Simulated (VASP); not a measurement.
CuF2:

```xyz
3
Lattice="2.5939 -1.5901 0.0000 2.5939 1.5901 0.0000 -0.0026 0.0000 3.6580" Properties=species:S:1:pos:R:3 pbc="T T T"
Cu    0.0000    0.0000    0.0000
F     3.5680    0.0000    1.0568
F     1.6173    0.0000    2.6012
```

The cell comes from a database or a generator and needn't be the stable form of this composition.

Base run:

```yaml
Program: VASP 6.6.1
Functional: LDA
Potentials_or_basis: VASP PAW LDA potentials, release 64 (Cu, F)
Cutoff: 520 eV
k_mesh: 7 × 7 × 5
Occupations: gaussian, width 0.05 eV
Spin: no spin polarisation
Hubbard_terms: Cu d U = 7 eV
```

Its results: band gap on the k mesh none (metal or under the smearing width); pressure -8.4 GPa; largest force 1.955 eV/Å.

**Question.** The run is repeated on the same cell with these changes: hubbard terms from Cu d U = 7 eV to Cu d U = 3 eV. What comes out?

**Answer.** Band gap on the k mesh none (metal or under the smearing width); pressure -6.1 GPa; largest force 1.846 eV/Å.

Caveats: an odd number of electrons without spin polarisation forces a metal; a magnetic or distorted state may lie lower; the run has no spin polarisation; U without spin polarisation on a metal has little footing.

Of two timed runs behind this (LDA+U single point; inputs of 3 atoms), the shorter needed 10 s of wall time and the longer 51 s, on one MPI rank of Intel Xeon 6975P-C (Granite Rapids) or Intel Xeon Platinum 8175M (Skylake/Cascade Lake). Launch command: `mpirun -np 1 vasp_std > vasp.out`. The hosts were shared with other jobs, which can slow a run.
